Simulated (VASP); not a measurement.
Given:

```yaml
crystal:
  lattice:
    - [4.18332, 0.00000, 0.00000]
    - [0.00000, 4.18332, 0.00000]
    - [0.00000, 0.00000, 2.67344]
  atoms:
    - { symbol: Si, position: [0.00000, 0.00000, 0.00000] }
    - { symbol: Si, position: [0.50000, 0.50000, 0.50000] }
    - { symbol: O, position: [0.30602, 0.30602, 0.00000] }
    - { symbol: O, position: [0.80602, 0.19398, 0.50000] }
    - { symbol: O, position: [0.19398, 0.80602, 0.50000] }
    - { symbol: O, position: [0.69398, 0.69398, 0.00000] }
```

Computed with r2SCAN meta-GGA, VASP's PBE PAW potentials (set 64) (plane waves; VASP). Run with 600 eV cut-off, 8×8×12 Γ-centred mesh, Gaussian smearing of 0.050 eV, potentials Si O.

Each row applies one change to this cell, which was relaxed at other settings and keeps the small stress of the first row; at a fixed cut-off the stress holds a Pulay part, so it need not integrate to ΔE exactly. Stress is in GPa, positive when the cell is compressed; gaps are those on the k-mesh, and 0.00 means metallic.

```csv
change,ΔE (meV/atom),σxx,σyy,σzz,"largest shear component, with its sign (GPa)",largest force (eV/Å),gap (eV)
none,0.0,-0.39,-0.39,-0.59,0.00,0.013,6.48
biaxial strain of +0.5 % in the xy plane with the ions relaxed,0.7,-3.63,-3.63,-2.49,0.00,0.001,6.34
biaxial strain of -0.5 % in the xy plane with the ions relaxed,0.9,2.97,2.97,1.37,0.00,0.000,6.63
biaxial strain of +1.0 % in the xy plane with the ions relaxed,2.9,-6.57,-6.57,-4.30,0.00,0.000,6.20
biaxial strain of -1.0 % in the xy plane with the ions relaxed,3.6,6.66,6.66,3.44,0.00,0.001,6.78
biaxial strain of +1.5 % in the xy plane with the ions relaxed,6.4,-9.27,-9.27,-6.05,0.00,0.001,6.06
biaxial strain of -1.5 % in the xy plane with the ions relaxed,(withheld),(withheld),(withheld),(withheld),(withheld),(withheld),(withheld)
biaxial strain of +2.0 % in the xy plane with the ions relaxed,11.3,-11.74,-11.74,-7.73,0.00,0.001,5.94
biaxial strain of -2.0 % in the xy plane with the ions relaxed,14.5,14.81,14.81,7.83,0.00,0.001,7.11
biaxial strain of +2.5 % in the xy plane with the ions relaxed,17.4,-13.99,-13.99,-9.34,0.00,0.000,5.82
biaxial strain of -2.5 % in the xy plane with the ions relaxed,23.0,19.29,19.29,10.18,0.00,0.000,7.27
biaxial strain of +3.0 % in the xy plane with the ions relaxed,24.6,-16.03,-16.03,-10.89,0.00,0.000,5.70
biaxial strain of -3.0 % in the xy plane with the ions relaxed,(withheld),(withheld),(withheld),(withheld),(withheld),(withheld),(withheld)
```

Problem. Complete the blanks.

Solution. 
- biaxial strain of -1.5 % in the xy plane with the ions relaxed, ΔE (meV/atom): 8.1
- biaxial strain of -1.5 % in the xy plane with the ions relaxed, σxx: 10.60
- biaxial strain of -1.5 % in the xy plane with the ions relaxed, σyy: 10.60
- biaxial strain of -1.5 % in the xy plane with the ions relaxed, σzz: 5.59
- biaxial strain of -1.5 % in the xy plane with the ions relaxed, largest shear component, with its sign (GPa): 0.00
- biaxial strain of -1.5 % in the xy plane with the ions relaxed, largest force (eV/Å): 0.001
- biaxial strain of -1.5 % in the xy plane with the ions relaxed, gap (eV): 6.94
- biaxial strain of -3.0 % in the xy plane with the ions relaxed, ΔE (meV/atom): 33.6
- biaxial strain of -3.0 % in the xy plane with the ions relaxed, σxx: 24.04
- biaxial strain of -3.0 % in the xy plane with the ions relaxed, σyy: 24.04
- biaxial strain of -3.0 % in the xy plane with the ions relaxed, σzz: 12.65
- biaxial strain of -3.0 % in the xy plane with the ions relaxed, largest shear component, with its sign (GPa): 0.00
- biaxial strain of -3.0 % in the xy plane with the ions relaxed, largest force (eV/Å): 0.000
- biaxial strain of -3.0 % in the xy plane with the ions relaxed, gap (eV): 7.43

Failed runs are left out, and for metals the shear rows, which the mesh's noise covers.

The compound is SiO2 in the rutile structure, stishovite, a high-pressure form.
